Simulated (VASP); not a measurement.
# Te2Os (Fm-3m) in VASP: density of states with PBE

Aim: the density of states of Te2Os with PBE.

Everything below comes from runs of VASP 6.6.1. Logs are shortened: lines on timing, memory, paths and dates and some standing lists are left out, and cuts for length are marked.

## Step 1: The structure

The structure is cubic, space group Fm-3m (No. 225). Conventional cell: a = 6.540 Å, b = 6.540 Å, c = 6.540 Å, α = 90.00°, β = 90.00°, γ = 90.00°. Te (site symmetry -43m) is surrounded by 4 Os at 2.83 Å. Os (site symmetry m-3m) has 8 Te at 2.83 Å as nearest neighbours.

The cell was built by a generator and needn't be a form met in nature.

## Step 2: Density of states, PBE

Contents of POSCAR:

```
Te2Os
1.0
    0.0000000000      3.2700505224      3.2700505224
    3.2700505224      0.0000000000      3.2700505224
    3.2700505224      3.2700505224      0.0000000000
Te Os
2 1
Direct
    0.2500000000      0.2500000000      0.2500000000
    0.7500000000      0.7500000000      0.7500000000
    0.0000000000      0.0000000000      0.0000000000
```

Contents of INCAR.step1:

```
SYSTEM = Te2Os
ALGO     = Normal         ! electronic algorithm
EDIFF    = 1E-6           ! SCF threshold, eV
ENCUT    = 520            ! plane-wave cutoff, eV
GGA      = PE             ! functional
ISIF     = 2              ! what is computed and relaxed
ISMEAR   = 0              ! smearing method
LASPH    = .True.         ! aspherical terms in the spheres
LCHARG   = .True.         ! write CHGCAR
LMAXMIX  = 4              ! l up to which the mixer works
LREAL    = .False.        ! projectors in reciprocal space
LWAVE    = .False.        ! write WAVECAR
NBANDS   = 17             ! bands
NELM     = 100            ! most SCF steps
PREC     = Accurate       ! precision mode
SIGMA    = 0.1            ! smearing width, eV
```

Contents of KPOINTS.step1:

```
k-points
0
Gamma
  12 12 12
  0 0 0
```

Contents of INCAR.step2:

```
SYSTEM = Te2Os
ALGO     = Normal         ! electronic algorithm
EDIFF    = 1E-6           ! SCF threshold, eV
ENCUT    = 520            ! plane-wave cutoff, eV
GGA      = PE             ! functional
ICHARG   = 11             ! starting density
ISIF     = 2              ! what is computed and relaxed
ISMEAR   = -5             ! smearing method
LASPH    = .True.         ! aspherical terms in the spheres
LCHARG   = .False.        ! write CHGCAR
LMAXMIX  = 4              ! l up to which the mixer works
LORBIT   = 11             ! projections on sites
LREAL    = .False.        ! projectors in reciprocal space
LWAVE    = .False.        ! write WAVECAR
NBANDS   = 17             ! bands
NEDOS    = 1001           ! points of the DOS
NELM     = 100            ! most SCF steps
PREC     = Accurate       ! precision mode
SIGMA    = 0.1            ! smearing width, eV
```

Contents of KPOINTS.step2:

```
k-points
0
Gamma
  18 18 18
  0 0 0
```

Potentials or basis: VASP PAW PBE potentials, release 64 (Te, Os).

Command:

```bash
cat potpaw_PBE.64/Te/POTCAR potpaw_PBE.64/Os/POTCAR > POTCAR
cp INCAR.step1 INCAR
cp KPOINTS.step1 KPOINTS
mpirun -np 1 vasp_std > vasp.out
cp INCAR.step2 INCAR
cp KPOINTS.step2 KPOINTS
mpirun -np 1 vasp_std > vasp.out
```

OUTCAR:

```text
SYSTEM = Te2Os
   EDIFF = 1E-6
   ENCUT = 520
   GGA = PE
   ICHARG = 11
   ISIF = 2
   ISMEAR = -5
   LASPH = .True.
   LORBIT = 11
   LREAL = .False.
   NELM = 100
   PREC = Accurate

 ion  position               nearest neighbor table
   1  0.250  0.250  0.250-   3 2.83   3 2.83   3 2.83   3 2.83   2 3.27   2 3.27   2 3.27   2 3.27
                             2 3.27   2 3.27
   2  0.750  0.750  0.750-   3 2.83   3 2.83   3 2.83   3 2.83   1 3.27   1 3.27   1 3.27   1 3.27
                             1 3.27   1 3.27
   3  0.000  0.000  0.000-   2 2.83   2 2.83   2 2.83   1 2.83   2 2.83   1 2.83   1 2.83   1 2.83

  LATTYP: Found a face centered cubic cell.
 ALAT       =     6.5401010448

  Lattice vectors:

 A1 = (   0.0000000000,   3.2700505224,   3.2700505224)
 A2 = (   3.2700505224,   0.0000000000,   3.2700505224)
 A3 = (   3.2700505224,   3.2700505224,   0.0000000000)

Analysis of symmetry for initial positions (statically):
=====================================================================
 Subroutine PRICEL returns:
 Original cell was already a primitive cell.

 Routine SETGRP: Setting up the symmetry group for a
 face centered cubic supercell.

 Subroutine GETGRP returns: Found 48 space group operations
 (whereof 48 operations were pure point group operations)
 out of a pool of 48 trial point group operations.

The static configuration has the point symmetry O_h .

Analysis of symmetry for dynamics (positions and initial velocities):
=====================================================================
 Subroutine PRICEL returns:
 Original cell was already a primitive cell.

 Routine SETGRP: Setting up the symmetry group for a
 face centered cubic supercell.

 Subroutine GETGRP returns: Found 48 space group operations
 (whereof 48 operations were pure point group operations)
 out of a pool of 48 trial point group operations.

The dynamic configuration has the point symmetry O_h .

 Subroutine INISYM returns: Found 48 space group operations
 (whereof 48 operations are pure point group operations),
 and found     1 'primitive' translations

----------------------------------------------------------------------------------------

                                     Primitive cell

  volume of cell :      69.9348

  direct lattice vectors                    reciprocal lattice vectors
     0.000000000  3.270050522  3.270050522    -0.152902836  0.152902836  0.152902836
[... 94 lines left out ...]
   IBRION =     -1    ionic relax: 0-MD 1-quasi-New 2-CG
   NFREE  =      0    steps in history (QN), initial steepest desc. (CG)
   ISIF   =      2    stress and relaxation
   ISYM   =      2    0-nonsym 1-usesym 2-fastsym
   POTIM  = 0.5000    time-step for ionic-motion
   TEBEG  =    0.0;   TEEND  =   0.0 temperature during run
   PSTRESS=    0.0 pullay stress
   NELECT =      20.0000    total number of electrons
   NUPDOWN=      -1.0000    fix difference up-down
   EMIN   =  10.00;   EMAX   =-10.00  energy-range for DOS
   EFERMI =   0.00;   METHOD = LEGACY
   ISMEAR =    -5;   SIGMA  =   0.10  broadening in eV -4-tet -1-fermi 0-gaus
   EFERMI_NEDOS =   21; number of points for ismear=-14 and -15
   IALGO  =     38    algorithm
   IMIX   =      4    mixing-type and parameters
     AMIX     =   0.40;   BMIX     =  1.00
     AMIX_MAG =   1.60;   BMIX_MAG =  1.00
  volume/ion in A,a.u.               =      23.31       157.31
  Fermi-wavevector in a.u.,A,eV,Ry     =   1.078583  2.038227 15.828229  1.163342
  Thomas-Fermi vector in A             =   2.214526
   LORBIT       =     11    0 simple, 1 ext, 2 COOP (PROOUT), +10 PAW based schemes
   GGA     = PE    functional components
   LHFCALC =     F    Hartree Fock is set to
   AEXX    =    0.0000 exact exchange contribution
   IVDW    =     0    specifies the selected vdW correction
   LEPSILON=     F    determine dielectric tensor
   LRPA    =     F    only Hartree local field effects (RPA)
 non-spin polarized calculation
 Fermi weights with tetrahedron method with Bloechl corrections
  energy-cutoff  :      520.00
  volume of cell :       69.93
 maximum number of plane-waves:      1902

 number of electron      20.0000000 magnetization

 Free energy of the ion-electron system (eV)
  ---------------------------------------------------
  ext. energy  EPLUGINS =         0.00000000
  ---------------------------------------------------
  free energy    TOTEN  =       -16.81414623 eV

  energy without entropy =      -16.81414623  energy(sigma->0) =      -16.81414623

 E-fermi :   8.8349     XC(G=0): -10.7876

 val. band max:        8.8964442430   @ k =  -0.3333   0.3889   0.0556
 cond. band min:       8.8296792477   @ k =   0.3333   0.0000   0.0000
 fundamental gap:     -0.0667649954
 Fermi energy:         8.8348766224

 k-point     1 :       0.0000    0.0000    0.0000
  band No.  band energies     occupation
      1      -5.8721      2.00000
      2      -0.6631      2.00000
      3       2.8830      2.00000
      4       2.8830      2.00000
      5       2.8830      2.00000
      6       6.6228      2.00000
[... 457 lines left out ...]
      4       3.3189      2.00000
      5       4.5729      2.00000
      6       5.6700      2.00000
[... 9 lines left out ...]
     16      13.7286      0.00000
     17      15.5544      0.00000

 [... further k-points ...]
[... 5 lines left out ...]
  --------------------------------------------------------------------------------------
  -------------------------------------------------------------------------------------
  Total       -0.0234126     -0.0234126     -0.0234126      0.0000000     -0.0000000      0.0000000
  in kB       -0.5363721     -0.5363721     -0.5363721      0.0000000     -0.0000000      0.0000000
  external PRESSURE =      -0.5363721 kB  Pullay stress =       0.0000000 kB

 VOLUME and BASIS-vectors are now :
 -----------------------------------------------------------------------------
  energy-cutoff  :      520.00
  volume of cell :       69.93
      direct lattice vectors                 reciprocal lattice vectors
     0.000000000  3.270050522  3.270050522    -0.152902836  0.152902836  0.152902836
     3.270050522  0.000000000  3.270050522     0.152902836 -0.152902836  0.152902836
     3.270050522  3.270050522  0.000000000     0.152902836  0.152902836 -0.152902836

 POSITION                                       TOTAL-FORCE (eV/Angst)
 -----------------------------------------------------------------------------------
      1.63503      1.63503      1.63503         0.000000     -0.000000      0.000000
      4.90508      4.90508      4.90508        -0.000000     -0.000000     -0.000000
      0.00000      0.00000      0.00000         0.000000      0.000000      0.000000
 -----------------------------------------------------------------------------------
    total drift:                                0.000000      0.000000      0.000000

  FREE ENERGIE OF THE ION-ELECTRON SYSTEM (eV)
  ---------------------------------------------------
  free  energy   TOTEN  =       -16.8141462316 eV

  energy  without entropy=      -16.8141462316  energy(sigma->0) =      -16.81414623

 total charge

# of ion       s       p       d       tot
------------------------------------------
    1        1.414   1.818   0.096   3.328
    2        1.414   1.818   0.096   3.328
    3        0.503   0.479   6.106   7.088
--------------------------------------------------
tot          3.332   4.115   6.298  13.745
```

OUTCAR.step1:

```text
SYSTEM = Te2Os
   EDIFF = 1E-6
   ENCUT = 520
   GGA = PE
   ISIF = 2
[... 709 lines left out ...]
      1.63503      1.63503      1.63503        -0.000000     -0.000000      0.000000
      4.90508      4.90508      4.90508         0.000000      0.000000     -0.000000
      0.00000      0.00000      0.00000        -0.000000     -0.000000     -0.000000
 -----------------------------------------------------------------------------------
    total drift:                                0.000000      0.000000      0.000000

  FREE ENERGIE OF THE ION-ELECTRON SYSTEM (eV)
  ---------------------------------------------------
  free  energy   TOTEN  =       -16.8153034274 eV

  energy  without entropy=      -16.8091226901  energy(sigma->0) =      -16.81221306
```

OSZICAR.step1:

```text
N       E                     dE             d eps       ncg     rms          rms(c)
DAV:   1     0.971052886052E+02    0.97105E+02   -0.82594E+03  2456   0.101E+03
DAV:   2    -0.103571304574E+02   -0.10746E+03   -0.10092E+03  2923   0.231E+02
DAV:   3    -0.170100168667E+02   -0.66529E+01   -0.65019E+01  3061   0.510E+01
DAV:   4    -0.171140133108E+02   -0.10400E+00   -0.10370E+00  3119   0.731E+00
[... 12 lines left out ...]
DAV:  17    -0.168153842081E+02   -0.23309E-04   -0.16619E-05  2665   0.261E-02    0.144E-01
DAV:  18    -0.168153645920E+02    0.19616E-04   -0.58754E-06  2782   0.163E-02    0.167E-01
DAV:  19    -0.168153058020E+02    0.58790E-04   -0.11037E-04  3542   0.746E-02    0.279E-02
DAV:  20    -0.168153037804E+02    0.20216E-05   -0.53823E-06  2582   0.144E-02    0.485E-03
DAV:  21    -0.168153034274E+02    0.35300E-06   -0.58846E-07  1279   0.598E-03
   1 F= -.16815303E+02 E0= -.16812213E+02  d E =-.618074E-02
```

It took 1.8 min on 1 thread of Intel Xeon 6975P-C (Granite Rapids), shared host; peak memory 0.37 GiB.

What came out:

```yaml
Valence_electrons_inside_the_program's_atomic_spheres: Te 3.33; Os 7.09
```

States per cell in windows of 1 eV (zero at the Fermi level; states under -8 eV left out):
| from (eV) | total | Os3_d | Te1_p | Te2_p | Os3_s | Os3_p | Te1_d |
| --- | --- | --- | --- | --- | --- | --- | --- |
| -8.0 | 0.52 | 0.02 | 0.08 | 0.08 | 0.09 | 0.00 | 0.00 |
| -7.0 | 1.12 | 0.09 | 0.18 | 0.18 | 0.09 | 0.03 | 0.00 |
| -6.0 | 3.12 | 0.61 | 0.50 | 0.50 | 0.08 | 0.08 | 0.01 |
| -5.0 | 1.32 | 0.30 | 0.20 | 0.20 | 0.05 | 0.03 | 0.01 |
| -4.0 | 2.04 | 0.72 | 0.26 | 0.26 | 0.03 | 0.06 | 0.02 |
| -3.0 | 2.82 | 1.32 | 0.27 | 0.27 | 0.05 | 0.07 | 0.02 |
| -2.0 | 4.00 | 2.48 | 0.20 | 0.20 | 0.04 | 0.10 | 0.03 |
| -1.0 | 1.03 | 0.46 | 0.11 | 0.11 | 0.00 | 0.04 | 0.01 |
| 0.0 | 1.47 | 0.69 | 0.12 | 0.12 | 0.01 | 0.02 | 0.01 |
| 1.0 | 2.93 | 1.16 | 0.45 | 0.45 | 0.00 | 0.01 | 0.03 |
| 2.0 | 2.33 | 0.59 | 0.31 | 0.31 | 0.19 | 0.02 | 0.06 |
| 3.0 | 1.34 | 0.17 | 0.15 | 0.15 | 0.22 | 0.03 | 0.05 |
| 4.0 | 0.56 | 0.04 | 0.03 | 0.03 | 0.05 | 0.05 | 0.03 |
| 5.0 | 1.46 | 0.09 | 0.07 | 0.07 | 0.07 | 0.13 | 0.09 |
| 6.0 | 1.60 | 0.09 | 0.08 | 0.08 | 0.05 | 0.14 | 0.13 |
| 7.0 | 1.92 | 0.09 | 0.08 | 0.08 | 0.02 | 0.21 | 0.20 |

Caveat: tetrahedron occupations give inexact forces and stress in metals. The run has no spin-orbit coupling, so splittings on Os, Te are missing.
